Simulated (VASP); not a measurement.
These are vdW-DF-cx, VASP's PBE PAW potentials (set 64) (plane waves; VASP) values and carry that method's errors.

VASP input:

INCAR:
```
SYSTEM=Cd
ISMEAR=0
LCHARG=F
ICHARG=11
AGGAC=0.0
PREC=Accurate
LMAXMIX=4
EDIFF=1E-7
SIGMA=0.05   ! width (eV)
LWAVE=F
LORBIT=11   ! lm-projected
NELM=100   ! most electronic steps
LASPH=T   ! aspherical one-centre terms
ALGO=Normal   ! blocked Davidson
ENCUT=520
GGA=CX
LREAL=F
LUSE_VDW=T
```

**POSCAR**
```
Cd
2.9814850
  0.4999999314  -0.8660253847   0.0000000000
  0.4999999314   0.8660253847   0.0000000000
  0.0000000000   0.0000000000   1.8464664066
Cd
2
Cartesian
  0.4999999314   0.2886757056   0.4616166017
  0.4999999314  -0.2886757056   1.3848498050
```

### KPOINTS
```
k-points along high-symmetry lines
10
Line-mode
Reciprocal
  0.000000   0.000000   0.000000 ! GAMMA
 -0.000000   0.500000   0.000000 ! M

 -0.000000   0.500000   0.000000 ! M
 -0.333333   0.666667   0.000000 ! K

 -0.333333   0.666667   0.000000 ! K
  0.000000   0.000000   0.000000 ! GAMMA

  0.000000   0.000000   0.000000 ! GAMMA
  0.000000   0.000000   0.500000 ! A

  0.000000   0.000000   0.500000 ! A
 -0.000000   0.500000   0.500000 ! L

 -0.000000   0.500000   0.500000 ! L
 -0.333333   0.666667   0.500000 ! H

 -0.333333   0.666667   0.500000 ! H
  0.000000   0.000000   0.500000 ! A

 -0.000000   0.500000   0.500000 ! L
 -0.000000   0.500000   0.000000 ! M

 -0.333333   0.666667   0.500000 ! H
 -0.333333   0.666667   0.000000 ! K
```

POTCAR, in this order: Cd (PBE.64 set). Program: vasp_std. Read from the step before: CHGCAR.

What VASP printed:

OSZICAR:
```
       N       E                     dE             d eps       ncg     rms          rms(c)
DAV:   1     0.173492965180E+03    0.17349E+03   -0.13616E+04  2888   0.152E+03
DAV:   2     0.895305032986E+01   -0.16454E+03   -0.16063E+03  2960   0.373E+02
DAV:   3     0.558800770661E+01   -0.33650E+01   -0.33507E+01  3584   0.633E+01
DAV:   4     0.558424847709E+01   -0.37592E-02   -0.37591E-02  3376   0.190E+00
DAV:   5     0.558423685474E+01   -0.11622E-04   -0.11622E-04  3520   0.971E-02
DAV:   6     0.558423679557E+01   -0.59163E-07   -0.58896E-07  3504   0.609E-03
   1 F= 0.55842368E+01 E0= 0.55858363E+01  d E =-.319896E-02
```

**OUTCAR**
```
 val. band max:        2.9966873496   @ k =  -0.0370   0.5185   0.5000

 cond. band min:       3.0377123009   @ k =   0.0000   0.5000   0.4444



 k-point     1 :       0.0000    0.0000    0.0000
  band No.  band energies     occupation
      1      -6.9558      2.00000
      2      -6.6449      2.00000
      3      -6.3003      2.00000
      4      -6.3003      2.00000
      5      -6.2407      2.00000
      6      -6.2406      2.00000
      7      -6.0714      2.00000
      8      -5.8005      2.00000
      9      -5.8005      2.00000
     10      -5.5072      2.00000
     11      -5.5072      2.00000
     12      -0.0929      2.00000
     13       0.1378      2.00000
     14      14.1635      0.00000
     15      17.3793      0.00000
     16      17.6098      0.00000

 k-point     2 :       0.0000    0.0556    0.0000
  band No.  band energies     occupation
      1      -6.9233      2.00000
      2      -6.6132      2.00000
      3      -6.3124      2.00000
      4      -6.2715      2.00000
      5      -6.2525      2.00000
      6      -6.2130      2.00000
      7      -6.0066      2.00000
      8      -5.8236      2.00000
      9      -5.8114      2.00000
     10      -5.5509      2.00000
     11      -5.5059      2.00000
     12       0.0317      2.00000
     13       0.1813      2.00000
     14      14.2648      0.00000
     15      16.1187      0.00000
     16      16.9306      0.00000

 k-point     3 :       0.0000    0.1111    0.0000
  band No.  band energies     occupation
      1      -6.8401      2.00000
      2      -6.5499      2.00000
      3      -6.3423      2.00000
      4      -6.2757      2.00000
      5      -6.1877      2.00000
      6      -6.1328      2.00000
      7      -5.8963      2.00000
      8      -5.8414      2.00000
      9      -5.7874      2.00000
     10      -5.6611      2.00000
     11      -5.5033      2.00000
     12       0.3167      2.00000
     13       0.3900      2.00000
     14      14.0194      0.00000
...
```

The density is held fixed in this step, so its total energy and stress have no physical meaning.

The crystal is Cd in the hcp structure, a metal. The band maximum and minimum printed in OUTCAR are only the levels next to the Fermi level at the k-points of this path, and their difference is no band gap. It was relaxed first.
